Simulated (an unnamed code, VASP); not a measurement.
# Cross-check of Zr4WSe2 (WSe2 on Zr) between VASP and the unnamed code

One calculation is typed for both programs; each brings its own data sets and cutoff. How far apart do they land? The structure shown is the end of the VASP relaxation below.

Method: plane waves, with VASP 6.6.1 beside it; single point at PBE with D3(BJ), in the unnamed code.

## (1) Starting point

The cell holds 7 atoms: 4 Zr, 1 W and 2 Se. Cell: a = 3.284 Å, b = 3.284 Å, c = 30.693 Å, α = 90.0°, β = 90.0°, γ = 120.0°. It derives from WSe2. As first built, before any earlier steps moved the atoms (in the runner's words): WSe2 on 4 layers of Zr, the metal strained to the sheet. Vacuum lies along c.

Structure file:

```xyz
7
Lattice="3.2844 0.0000 0.0000 -1.6422 2.8444 0.0000 0.0000 0.0000 30.6932" Properties=species:S:1:pos:R:3
Zr    0.0000    0.0000    8.0000
Zr    0.0000    1.8962   10.5390
Zr    0.0000    0.0000   13.0734
Zr    0.0000    1.8962   15.5155
W     0.0000    1.8962   19.2726
Se    1.6422    0.9481   17.4758
Se    1.6422    0.9481   20.9464
```

## (2) VASP: relaxation, PBE with D3(BJ)

This run makes the geometry at which the two programs are then compared.

Lines of VASP's logs that name or quote its potential files are left out.

The input, INCAR:

```
SYSTEM = Zr4WSe2
PREC = Normal
ENCUT = 330
EDIFF = 1E-05
NELM = 120
ISMEAR = 1
SIGMA = 0.1
LREAL = Auto
ALGO = Fast
GGA = PE
IVDW = 12
NBANDS = 45
LASPH = .TRUE.
LORBIT = 11
LWAVE = .FALSE.
LCHARG = .FALSE.
KPAR = 4
IBRION = 2
NSW = 50
ISIF = 2
EDIFFG = -0.03
POTIM = 0.5
MAXMIX = 40
IDIPOL = 3
LDIPOL = .TRUE.
DIPOL = 0.5 0.5 0.497
```

The input, POSCAR:

```
Zr4WSe2
1.0
    3.2843802900      0.0000000000      0.0000000000
   -1.6421901450      2.8443567670      0.0000000000
    0.0000000000      0.0000000000     30.6932083400
Zr W Se
4 1 2
Selective dynamics
Direct
    0.0000000000      0.0000000000      0.2606439810  F F F
    0.3333333330      0.6666666670      0.3433670810  F F F
    0.0000000000      0.0000000000      0.4275123030  T T T
    0.3333333330      0.6666666670      0.5050444830  T T T
    0.3333333330      0.6666666670      0.6480092740  T T T
    0.6666666670      0.3333333330      0.5930118260  T T T
    0.6666666670      0.3333333330      0.7030067220  T T T
```

The input, KPOINTS:

```
Automatic mesh
0
Gamma
9 9 1
0 0 0
```

Potentials, in the order of the species: Zr_sv, W_sv and Se (PBE family, release 64).

Started as:

```
$ mpirun -np 4 vasp_std
```

Numbers of over 12 decimals in the logs are rounded to 6 here.

The log of the run:

```text
[banner, memory and clock lines left out]
running    4 mpi-ranks, on    1 nodes
 distrk:  each k-point on    1 cores,    4 groups
 distr:  one band on    1 cores,    1 groups

 POSCAR found type information on POSCAR ZrW Se
 POSCAR found :  3 types and       7 ions
|                                                                             |
|               ----> ADVICE to this user running VASP <----                  |
|                                                                             |
|     You have a (more or less) 'small supercell' and for smaller cells       |
|     it is recommended to use the reciprocal-space projection scheme!        |
|     The real-space optimization is not efficient for small cells and it     |
|     is also less accurate ...                                               |
|     Therefore, set LREAL=.FALSE. in the INCAR file.                         |
|                                                                             |

 LDA part: xc-table for (Slater+PW92), standard interpolation
 POSCAR, INCAR and KPOINTS ok, starting setup
 FFT: planning ... GRIDC
 FFT: planning ... GRID_SOFT
 FFT: planning ... GRID
 WAVECAR not read
 entering main loop
       N       E                     dE             d eps       ncg     rms          rms(c)
DAV:   1     0.543937256572E+03    0.54394E+03   -0.33359E+04  1408   0.108E+03
DAV:   2    -0.641448921460E+00   -0.54458E+03   -0.53320E+03  1261   0.352E+02
DAV:   3    -0.515952732436E+02   -0.50954E+02   -0.50000E+02  1712   0.757E+01
DAV:   4    -0.579259124275E+02   -0.63306E+01   -0.62977E+01  1816   0.244E+01
DAV:   5    -0.586236947066E+02   -0.69778E+00   -0.69710E+00  1656   0.585E+00    0.287E+01
RMM:   6    -0.701044987155E+02   -0.11481E+02   -0.49376E+01  1366   0.165E+01    0.149E+01
RMM:   7    -0.112337487589E+03   -0.42233E+02   -0.57751E+01  1336   0.161E+01    0.232E+01
RMM:   8    -0.114882120778E+03   -0.25446E+01   -0.58301E+01  1409   0.162E+01    0.181E+01
RMM:   9    -0.776039058141E+02    0.37278E+02   -0.10507E+01  1426   0.113E+01    0.119E+01
RMM:  10    -0.656494721939E+02    0.11954E+02   -0.58650E+00  1356   0.726E+00    0.795E+00
RMM:  11    -0.616353970823E+02    0.40141E+01   -0.10384E+01  1423   0.536E+00    0.677E+00
RMM:  12    -0.562696054571E+02    0.53658E+01   -0.49712E+00  1448   0.379E+00    0.457E+00
RMM:  13    -0.558791765762E+02    0.39043E+00   -0.12608E+00  1483   0.197E+00    0.468E+00
RMM:  14    -0.541678117664E+02    0.17114E+01   -0.15326E+00  1467   0.210E+00    0.301E+00
[...]
RMM:  26    -0.540372498404E+02    0.82675E-04   -0.10309E-03  1444   0.557E-02    0.299E-02
RMM:  27    -0.540373313552E+02   -0.81515E-04   -0.61991E-04  1360   0.438E-02    0.182E-02
RMM:  28    -0.540373887989E+02   -0.57444E-04   -0.44067E-04  1329   0.395E-02    0.125E-02
RMM:  29    -0.540374030003E+02   -0.14201E-04   -0.20575E-04  1020   0.246E-02    0.786E-03
RMM:  30    -0.540374249477E+02   -0.21947E-04   -0.14170E-04   810   0.182E-02    0.788E-03
RMM:  31    -0.540374509421E+02   -0.25994E-04   -0.98004E-05   897   0.169E-02    0.875E-03
RMM:  32    -0.540374639356E+02   -0.12994E-04   -0.66601E-05   722   0.141E-02    0.947E-03
RMM:  33    -0.540374680369E+02   -0.41013E-05   -0.45408E-05   700   0.120E-02
   1 F= -.57100247E+02 E0= -.57099064E+02  d E =-.571002E+02
[... from here on, the cycles between the ionic steps are left out ...]
  28 F= -.57487383E+02 E0= -.57487243E+02  d E =-.180206E-01
[...]
WARNING in EDDRMM: call to ZHEGV failed, returncode =   6  3     30
  29 F= -.57507682E+02 E0= -.57508006E+02  d E =-.383195E-01
  30 F= -.57507874E+02 E0= -.57508185E+02  d E =-.385118E-01
  31 F= -.57507839E+02 E0= -.57508152E+02  d E =-.384760E-01
  32 F= -.57508948E+02 E0= -.57509333E+02  d E =-.110924E-02
  33 F= -.57509341E+02 E0= -.57509797E+02  d E =-.150193E-02
  34 F= -.57509924E+02 E0= -.57510443E+02  d E =-.583899E-03
  35 F= -.57509931E+02 E0= -.57510457E+02  d E =-.590362E-03
 curvature:  -1.03 expect dE=-0.213E-03 dE for cont linesearch -0.699E-06
 trial: gam= 0.40960 g(F)=  0.208E-03 g(S)=  0.000E+00 ort =-0.315E-04 (trialstep = 0.123E+01)
 search vector abs. value=  0.427E-03
 bond charge predicted
       N       E                     dE             d eps       ncg     rms          rms(c)
DAV:   1    -0.542934597905E+02   -0.37504E-03   -0.12248E-01  1127   0.249E+00    0.829E-02
RMM:   2    -0.542941704204E+02   -0.71063E-03   -0.57104E-03  1229   0.411E-01    0.111E-01
RMM:   3    -0.542941581712E+02    0.12249E-04   -0.82008E-04  1306   0.127E-01    0.763E-02
RMM:   4    -0.542940839063E+02    0.74265E-04   -0.19208E-04  1262   0.517E-02    0.487E-02
RMM:   5    -0.542940419117E+02    0.41995E-04   -0.38411E-04  1225   0.470E-02    0.127E-02
RMM:   6    -0.542940514235E+02   -0.95118E-05   -0.54436E-05   923   0.207E-02
  36 F= -.57510092E+02 E0= -.57510652E+02  d E =-.161214E-03
 trial-energy change:   -0.000161  1 .order   -0.000144   -0.000240   -0.000048
 step:   1.5428(harm=  1.5428)  dis= 0.00359  next Energy=   -57.510081 (dE=-0.150E-03)
 reached required accuracy - stopping structural energy minimisation
```

Parts of OUTCAR (step 2):

```text
ion  position               nearest neighbor table
   1  0.000  0.000  0.261-   2 3.17   2 3.17   2 3.17
   2  0.333  0.667  0.343-   1 3.17   1 3.17   1 3.17   3 3.20   3 3.20   3 3.20
   3  0.000  0.000  0.428-   4 3.04   4 3.04   4 3.04   2 3.20   2 3.20   2 3.20
   4  0.333  0.667  0.505-   3 3.04   3 3.04   3 3.04   6 3.30   6 3.30   6 3.30
   5  0.333  0.667  0.648-   7 2.54   6 2.54   7 2.54   6 2.54   7 2.54   6 2.54
   6  0.667  0.333  0.593-   5 2.54   5 2.54   5 2.54   4 3.30   4 3.30   4 3.30
   7  0.667  0.333  0.703-   5 2.54   5 2.54   5 2.54

  LATTYP: Found a hexagonal cell.
 ALAT       =     3.2843802900
 C/A-ratio  =     9.3452053751

 Subroutine GETGRP returns: Found  6 space group operations
 (whereof  6 operations were pure point group operations)

The static configuration has the point symmetry C_3v.

 Found     12 irreducible k-points:

   k-points           NKPTS =     12   k-points in BZ     NKDIM =     12   number of bands    NBANDS=     45

   dimension x,y,z NGX =    16 NGY =   16 NGZ =  140
   dimension x,y,z NGXF=    32 NGYF=   32 NGZF=  280

   ENCUT  =  330.0 eV  24.25 Ry    4.92 a.u.   4.86  4.86 45.46*2*pi/ulx,y,z

   NELECT =      74.0000    total number of electrons

 k-points in reciprocal lattice and weights: Automatic mesh
   0.00000000  0.00000000  0.00000000       0.012
   0.11111111 -0.00000000  0.00000000       0.074
   0.22222222  0.00000000  0.00000000       0.074
   0.33333333  0.00000000  0.00000000       0.074
   0.44444444  0.00000000  0.00000000       0.074
   0.11111111  0.11111111  0.00000000       0.074
   0.22222222  0.11111111  0.00000000       0.148
   0.33333333  0.11111111  0.00000000       0.148
   0.44444444  0.11111111  0.00000000       0.074
   0.22222222  0.22222222  0.00000000       0.074
   0.33333333  0.22222222  0.00000000       0.148
   0.33333333  0.33333333  0.00000000       0.025

 Edisp (eV)   -3.21684

 dipolmoment           0.000000      0.000000     -0.013698 electrons x Angstroem

 average (electrostatic) potential at core
       1 -81.3802       2 -80.9604       3 -80.8578       4 -81.0668       5 -70.5376
       6 -57.4271       7 -56.8482

 E-fermi :   2.6463

 k-point     1 :       0.0000    0.0000    0.0000
  band No.  band energies     occupation
    ...
     32       0.2224      2.00000
     33       1.2836      2.00000
     34       2.4717      2.03316
     35       2.4717      2.03316
     36       2.6006      1.69110
     37       3.1578     -0.00000
     38       3.3228     -0.00000
     39       3.3228     -0.00000
     40       3.4136     -0.00000
     41       3.4137     -0.00000
    ...

 k-point     2 :       0.1111   -0.0000    0.0000
  band No.  band energies     occupation
    ...
     32       0.4362      2.00000
     33       1.0811      2.00000
     34       2.3919      2.00190
     35       2.4799      2.04030
     36       2.5921      1.78470
     37       2.8722     -0.00635
     38       2.9729     -0.00004
     39       3.0360     -0.00000
     40       3.2973     -0.00000
     41       3.5212     -0.00000
    ...

 k-point     3 :       0.2222    0.0000    0.0000
  band No.  band energies     occupation
    ...
     33       0.7605      2.00000
     34       1.7919      2.00000
     35       2.0686      2.00000
     36       2.1650      2.00000
     37       2.5642      1.99036
     38       2.7494     -0.05612
     39       2.9700     -0.00005
     40       3.1109     -0.00000
     41       3.4993     -0.00000
     42       3.5926     -0.00000
    ...

 Edisp (eV)   -3.21604

  Total      -2.96331    -2.96331    -1.90003    -0.00000     0.00000    -0.00000
  in kB     -16.55797   -16.55797   -10.61673    -0.00000     0.00000    -0.00000
  external pressure =      -14.58 kB  Pullay stress =        0.00 kB

  energy-cutoff  :      330.00
  volume of cell :      286.73
      direct lattice vectors                 reciprocal lattice vectors
     3.284380290  0.000000000  0.000000000     0.304471441  0.175786668  0.000000000
    -1.642190145  2.844356767  0.000000000     0.000000000  0.351573337  0.000000000
     0.000000000  0.000000000 30.693208340     0.000000000  0.000000000  0.032580498

 POSITION                                       TOTAL-FORCE (eV/Angst)
 -----------------------------------------------------------------------------------
      0.00000      0.00000      8.00000         0.000000     -0.000000      0.595511
     -0.00000      1.89624     10.53904         0.000000     -0.000000     -0.609538
      0.00000      0.00000     13.07336         0.000000     -0.000000     -0.007310
     -0.00000      1.89624     15.51548        -0.000000      0.000000      0.009863
     -0.00000      1.89624     19.27263        -0.000000      0.000000      0.014885
      1.64219      0.94812     17.47577         0.000000      0.000000     -0.003168
      1.64219      0.94812     20.94644         0.000000      0.000000     -0.000242
 -----------------------------------------------------------------------------------
    total drift:                                0.000009     -0.000006     -0.012570

  FREE ENERGIE OF THE ION-ELECTRON SYSTEM (eV)
  ---------------------------------------------------
  free  energy   TOTEN  =       -57.5100920808 eV

  energy  without entropy=      -57.5117715767  energy(sigma->0) =      -57.51065191

 reached required accuracy - stopping structural energy minimisation

 vacuum level on the upper side and lower side of the slab         6.522         6.735

 total charge
# of ion       s       p       d       tot
------------------------------------------
    1        2.231   5.928   1.589   9.748
    2        2.227   5.958   1.608   9.793
    3        2.231   5.960   1.634   9.825
    4        2.201   5.973   1.703   9.877
    5        2.294   6.246   3.402  11.942
    6        1.438   2.428   0.111   3.978
    7        1.474   2.339   0.074   3.887
--------------------------------------------------
tot         14.095  34.832  10.123  59.050

[... 3 further parts left out ...]
```

CONTCAR:

```
Zr4WSe2
   1.00000000000000
     3.2843802900000001    0.0000000000000000    0.0000000000000000
    -1.6421901450000000    2.8443567669999998    0.0000000000000000
     0.0000000000000000    0.0000000000000000   30.6932083400000018
  Zr              W               Se
     4     1     2
Selective dynamics
Direct
     0.0000000000000000    0.0000000000000000    0.2606439810000012   F   F   F
     0.3333333329999988    0.6666666670000012    0.3433670809999967   F   F   F
     0.0000000000000000    0.0000000000000000    0.4259365248663269   T   T   T
     0.3333333329999988    0.6666666670000012    0.5055021746920872   T   T   T
     0.3333333329999988    0.6666666670000012    0.6279120035915560   T   T   T
     0.6666666670000012    0.3333333329999988    0.5693691654718425   T   T   T
     0.6666666670000012    0.3333333329999988    0.6824455813311224   T   T   T
```

(Part 1 of 2 ends here.)

[Lines on the potential files, build, host, timing and source positions are cut from VASP's logs without a mark.]

[Logs are printed without paths, hosts, clocks, repeated set-up lines and the standing remarks that a program may print on its own settings, such as how far it seeks lower states.]

[Hosts, paths, dates, database ids (printed as entryN), source tags and the programs' standing remarks are cut or masked in the printed files.]
